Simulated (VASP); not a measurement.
Data:

```yaml
crystal:
  lattice:
    - [1.78587, -3.09322, 0.00000]
    - [1.78587, 3.09322, 0.00000]
    - [0.00000, 0.00000, 5.30428]
  atoms:
    - { symbol: Mn, position: [0.00000, 0.00000, 0.50000], spin: 2.4 }
    - { symbol: Mn, position: [0.00000, 0.00000, 0.00000], spin: 2.4 }
    - { symbol: As, position: [0.32633, 0.65967, 0.25000], spin: -0.1 }
    - { symbol: As, position: [0.66667, 0.33333, 0.75000], spin: -0.1 }
```

The numbers are results of PBEsol GGA, VASP's PBE PAW potentials (set 64) (plane waves; VASP 6.6.1), not measurements. Settings: 480 eV cut-off, 10×10×6 Γ-centred mesh, first-order Methfessel-Paxton smearing of 0.10 eV, potentials Mn_pv As.

### Question
Give the force on each atom (eV/Å).

### Answer

```csv
atom,Fx,Fy,Fz
Mn1,-0.108,-0.004,0.004
Mn2,-0.108,-0.004,-0.004
As3,0.242,0.007,0.000
As4,-0.026,0.000,0.000
```

### Question
Give the stress tensor in GPa (positive for a compressed cell).

### Answer

```
1.06  0.58  0.00
0.58  1.04  0.00
0.00  0.00  1.69
```
The pressure is its mean diagonal, 1.26 GPa.

The compound is MnAs in the NiAs type structure. This cell was strained or had an atom moved on purpose.
